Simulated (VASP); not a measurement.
# PbC4N4 in VASP: single point with PBE

Aim: the single point of PbC4N4 with PBE.

Everything below comes from runs of VASP 6.6.1. Logs are shortened: lines on timing, memory, paths and dates and some standing lists are left out, and cuts for length are marked.

### 1 The cell of the first run

The cell holds a molecule in a box, 9 atoms: a = 12.830 Å, b = 12.830 Å, c = 12.830 Å, α = 90.00°, β = 90.00°, γ = 90.00°.

### 2 Single point, PBE

INCAR reads:

```
  ALGO = Normal
  EDIFF = 1E-6
  ENCUT = 520
  GGA = PE
  GGA_COMPAT = False
  ISIF = 2
  ISMEAR = 0
  LASPH = True
  LCHARG = False
  LREAL = False
  LWAVE = False
  NBANDS = 35
  NELM = 120
  NELMDL = -8
  PREC = Accurate
  SIGMA = 0.01
```

KPOINTS reads:

```
k-points
0
Gamma
  1 1 1
```

POSCAR reads:

```
PbC4N4
1.0
   12.8300000000      0.0000000000      0.0000000000
    0.0000000000     12.8300000000      0.0000000000
    0.0000000000      0.0000000000     12.8300000000
Pb C N
1 4 4
Direct
    0.4998371000      0.4998371000      0.4998371000
    0.5967778600      0.5967778600      0.5967778600
    0.4028971200      0.4028971200      0.5967778600
    0.5967778600      0.4028971200      0.4028971200
    0.4028971200      0.5967778600      0.4028971200
    0.6489337500      0.6489337500      0.6489337500
    0.3507404500      0.3507404500      0.6489337500
    0.6489337500      0.3507404500      0.3507404500
    0.3507404500      0.6489337500      0.3507404500
```

Potentials or basis: VASP PAW PBE potentials, release 64 (Pb_d, C, N).

Started as:

```console
cat potpaw_PBE.64/Pb_d/POTCAR potpaw_PBE.64/C/POTCAR potpaw_PBE.64/N/POTCAR > POTCAR
mpirun -np 1 vasp_gam > vasp.out
```

OUTCAR:

```text
EDIFF = 1E-6
   ENCUT = 520
   GGA = PE
   ISIF = 2
   ISMEAR = 0
   LASPH = True
   LREAL = False
   NELM = 120
   NELMDL = -8
   PREC = Accurate

 ion  position               nearest neighbor table
   1  0.500  0.500  0.500-   3 2.15   4 2.15   5 2.15   2 2.15
   2  0.597  0.597  0.597-   6 1.16   1 2.15
   3  0.403  0.403  0.597-   7 1.16   1 2.15
   4  0.597  0.403  0.403-   8 1.16   1 2.15
   5  0.403  0.597  0.403-   9 1.16   1 2.15
   6  0.649  0.649  0.649-   2 1.16
   7  0.351  0.351  0.649-   3 1.16
   8  0.649  0.351  0.351-   4 1.16
   9  0.351  0.649  0.351-   5 1.16

  LATTYP: Found a simple cubic cell.
 ALAT       =    12.8300000000

  Lattice vectors:

 A1 = (  12.8300000000,   0.0000000000,   0.0000000000)
 A2 = (   0.0000000000,  12.8300000000,   0.0000000000)
 A3 = (   0.0000000000,   0.0000000000,  12.8300000000)

Analysis of symmetry for initial positions (statically):
=====================================================================
 Subroutine PRICEL returns:
 Original cell was already a primitive cell.

 Routine SETGRP: Setting up the symmetry group for a
 simple cubic supercell.

 Subroutine GETGRP returns: Found 24 space group operations
 (whereof  6 operations were pure point group operations)
 out of a pool of 48 trial point group operations.

The static configuration has the point symmetry C_3v.
 The point group associated with its full space group is T_d .

Analysis of symmetry for dynamics (positions and initial velocities):
=====================================================================
 Subroutine PRICEL returns:
 Original cell was already a primitive cell.

 Routine SETGRP: Setting up the symmetry group for a
 simple cubic supercell.

 Subroutine GETGRP returns: Found 24 space group operations
 (whereof  6 operations were pure point group operations)
 out of a pool of 48 trial point group operations.

The dynamic configuration has the point symmetry C_3v.
 The point group associated with its full space group is T_d .

 Subroutine INISYM returns: Found 24 space group operations
 (whereof  6 operations are pure point group operations),
 and found     1 'primitive' translations

----------------------------------------------------------------------------------------
[... 87 lines left out ...]
   IBRION =     -1    ionic relax: 0-MD 1-quasi-New 2-CG
   NFREE  =      0    steps in history (QN), initial steepest desc. (CG)
   ISIF   =      2    stress and relaxation
   ISYM   =      2    0-nonsym 1-usesym 2-fastsym
   POTIM  = 0.5000    time-step for ionic-motion
   TEBEG  =    0.0;   TEEND  =   0.0 temperature during run
   PSTRESS=    0.0 pullay stress
   NELECT =      50.0000    total number of electrons
   NUPDOWN=      -1.0000    fix difference up-down
   EMIN   =  10.00;   EMAX   =-10.00  energy-range for DOS
   EFERMI =   0.00;   METHOD = LEGACY
   ISMEAR =     0;   SIGMA  =   0.01  broadening in eV -4-tet -1-fermi 0-gaus
   EFERMI_NEDOS =   21; number of points for ismear=-14 and -15
   IALGO  =     38    algorithm
   IMIX   =      4    mixing-type and parameters
     AMIX     =   0.40;   BMIX     =  1.00
     AMIX_MAG =   1.60;   BMIX_MAG =  1.00
  volume/ion in A,a.u.               =     234.66      1583.56
  Fermi-wavevector in a.u.,A,eV,Ry     =   0.470080  0.888322  3.006547  0.220975
  Thomas-Fermi vector in A             =   1.461974
   LORBIT       =      0    0 simple, 1 ext, 2 COOP (PROOUT), +10 PAW based schemes
   GGA     = PE    functional components
   LHFCALC =     F    Hartree Fock is set to
   AEXX    =    0.0000 exact exchange contribution
   IVDW    =     0    specifies the selected vdW correction
   LEPSILON=     F    determine dielectric tensor
   LRPA    =     F    only Hartree local field effects (RPA)
 non-spin polarized calculation
 Gauss-broadening in eV      SIGMA  =   0.01
  energy-cutoff  :      520.00
  volume of cell :     2111.93
 maximum number of plane-waves:     28526
 NGX is ok and might be reduce to    96
   NGX = 47   NGY = 47   NGZ = 47

 number of electron      50.0000014 magnetization

 Free energy of the ion-electron system (eV)
  ---------------------------------------------------
  ext. energy  EPLUGINS =         0.00000000
  ---------------------------------------------------
  free energy    TOTEN  =       -65.02702119 eV

  energy without entropy =      -65.02702119  energy(sigma->0) =      -65.02702119

 E-fermi :  -8.8942     XC(G=0):  -1.0977

 val. band max:       -8.9544774606   @ k =   0.0000   0.0000   0.0000
 cond. band min:      -4.2774121080   @ k =   0.0000   0.0000   0.0000
 fundamental gap:      4.6770653526
 Fermi energy:        -8.8941838751

 k-point     1 :       0.0000    0.0000    0.0000
  band No.  band energies     occupation
      1     -24.3183      2.00000
      2     -24.3183      2.00000
      3     -24.3183      2.00000
      4     -24.0188      2.00000
      5     -24.0188      2.00000
      6     -23.4192      2.00000
[... 27 lines left out ...]
     34      -0.9876      0.00000
     35      -0.3647      0.00000

------------------------ aborting loop because EDIFF is reached ----------------------------------------

  FORCE on cell =-STRESS in cart. coord.  units (eV):
  Direction    XX          YY          ZZ          XY          YZ          ZX
  --------------------------------------------------------------------------------------
  -------------------------------------------------------------------------------------
  Total        1.9209238      1.9209238      1.9209238     -0.0000000      0.0000000      0.0000000
  in kB        1.4572724      1.4572724      1.4572724     -0.0000000      0.0000000      0.0000000
  external PRESSURE =       1.4572724 kB  Pullay stress =       0.0000000 kB

 VOLUME and BASIS-vectors are now :
 -----------------------------------------------------------------------------
  energy-cutoff  :      520.00
  volume of cell :     2111.93
      direct lattice vectors                 reciprocal lattice vectors
    12.830000000  0.000000000  0.000000000     0.077942323  0.000000000  0.000000000
     0.000000000 12.830000000  0.000000000     0.000000000  0.077942323  0.000000000
     0.000000000  0.000000000 12.830000000     0.000000000  0.000000000  0.077942323

 POSITION                                       TOTAL-FORCE (eV/Angst)
 -----------------------------------------------------------------------------------
      6.41291      6.41291      6.41291        -0.000000      0.000000     -0.000000
      7.65666      7.65666      7.65666        -0.480774     -0.480774     -0.480774
      5.16917      5.16917      7.65666         0.480774      0.480774     -0.480774
      7.65666      5.16917      5.16917        -0.480774      0.480774      0.480774
      5.16917      7.65666      5.16917         0.480774     -0.480774      0.480774
      8.32582      8.32582      8.32582         0.581125      0.581125      0.581125
      4.50000      4.50000      8.32582        -0.581125     -0.581125      0.581125
      8.32582      4.50000      4.50000         0.581125     -0.581125     -0.581125
      4.50000      8.32582      4.50000        -0.581125      0.581125     -0.581125
 -----------------------------------------------------------------------------------
    total drift:                               -0.008571     -0.008571     -0.008571

  FREE ENERGIE OF THE ION-ELECTRON SYSTEM (eV)
  ---------------------------------------------------
  free  energy   TOTEN  =       -65.0270211850 eV

  energy  without entropy=      -65.0270211850  energy(sigma->0) =      -65.02702119
```

OSZICAR:

```text
N       E                     dE             d eps       ncg     rms          rms(c)
DAV:   1     0.464609730460E+03    0.46461E+03   -0.16195E+04    94   0.933E+02
DAV:   2     0.784625404898E+02   -0.38615E+03   -0.37138E+03   105   0.217E+02
DAV:   3    -0.644571939097E+02   -0.14292E+03   -0.14238E+03    84   0.131E+02
[... 19 lines left out ...]
DAV:  23    -0.650270103149E+02   -0.22572E-04   -0.24495E-06    70   0.636E-03    0.876E-04
DAV:  24    -0.650270149601E+02   -0.46453E-05   -0.17670E-07    65   0.333E-03    0.264E-04
DAV:  25    -0.650270188883E+02   -0.39282E-05   -0.13717E-07    54   0.164E-03    0.285E-04
DAV:  26    -0.650270203059E+02   -0.14176E-05   -0.41008E-08    65   0.150E-03    0.121E-04
DAV:  27    -0.650270211850E+02   -0.87909E-06   -0.42343E-08    46   0.134E-03
   1 F= -.65027021E+02 E0= -.65027021E+02  d E =-.263523E-17
```

stdout:

```text
POSCAR found type information on POSCAR PbC N
 POSCAR found :  3 types and       9 ions
 scaLAPACK will be used
 LDA part: xc-table for (Slater+PW92), standard interpolation
 POSCAR, INCAR and KPOINTS ok, starting setup
 FFT: planning ... GRIDC
 FFT: planning ... GRID_SOFT
 FFT: planning ... GRID
 WAVECAR not read
 entering main loop
```

Wall time 4.2 min (1 thread of Intel Xeon (Emerald Rapids), shared host); peak memory 1.5 GiB.

Results:

| Item | Value |
| --- | --- |
| Free energy | -65.0270 eV |
| Largest force | 1.007 eV/Å |
| Gap between the frontier levels | 4.68 eV |

Forces on the atoms (eV/Å):
```
Pb   0.000  0.000  0.000
C   -0.481 -0.481 -0.481
C    0.481  0.481 -0.481
C   -0.481  0.481  0.481
C    0.481 -0.481  0.481
N    0.581  0.581  0.581
N   -0.581 -0.581  0.581
N    0.581 -0.581 -0.581
N   -0.581  0.581 -0.581
```

Caveat: spin-orbit coupling is left out, which moves the levels of the heavy elements.
